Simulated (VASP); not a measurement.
In2WSe3:

```
CELL_PARAMETERS angstrom
6.63849 0.00000 0.00000
-3.31924 5.74910 0.00000
0.00000 0.00000 3.85047
ATOMIC_POSITIONS crystal
In 0.66667 0.33333 0.50000
In 0.33333 0.66667 0.50000
W 0.00000 0.00000 0.50000
Se 0.00000 0.50000 0.00000
Se 0.50000 0.50000 0.00000
Se 0.50000 0.00000 0.00000
```

The cell was built by a generator and needn't be a form met in nature.

```yaml
Program: VASP 6.6.1
Task: relaxation of cell and atoms
Functional: PBE
Potentials_or_basis: VASP PAW PBE potentials, release 64 (In_d, W_sv, Se)
Cutoff: 520 eV
k_mesh: 3 × 3 × 4
Occupations: gaussian, width 0.15 eV
Spin: no spin polarisation
```

At the start: pressure 3.5 GPa; volume 24.49 Å³/atom.

**Question.** How do energy, volume and symmetry change on relaxing?

**Answer.** Over 7 steps the energy falls by 79.9 meV/atom and the volume is 26.84 Å³/atom (+9.6 %); space group P6/mmm (No. 191, to 0.05 Å).

The path:
```
step  energy change (eV)  largest force (eV/Å)  pressure (GPa)  volume (Å³)
   1              0.0000                0.0000            3.54       146.95
   2             -0.2549                0.0000           -0.34       158.68
   3             -0.2851                0.0000           -1.94       165.39
   4             -0.4533                0.0000           -1.32       166.07
   5             -0.4625                0.0000           -1.09       166.16
   6             -0.4625                0.0000           -1.18       166.15
   7             -0.4796                0.0000            0.15       161.04
```

Final structure:
```xyz
6
Lattice="7.1814 0.0000 0.0000 -3.5907 6.2193 0.0000 0.0000 0.0000 3.6056" Properties=species:S:1:pos:R:3 pbc="T T T"
In    3.5907    2.0731    1.8028
In    0.0000    4.1462    1.8028
W     0.0000    0.0000    1.8028
Se   -1.7953    3.1096    0.0000
Se    1.7953    3.1096    0.0000
Se    3.5907    0.0000    0.0000
```

Caveat: the k mesh is coarse (spacing up to 0.41 Å⁻¹), so the values aren't converged; the relaxation stopped at a loose force limit of 0.08 eV/Å, so its end isn't a converged minimum.

Run time: the PBE cell relaxation behind this (6 atoms in its input) took 63 s of wall time on 2 MPI ranks of Intel Xeon 6975P-C (Granite Rapids). Command: `mpirun -np 2 vasp_std > vasp.out`. The host was shared, so the time is rough.
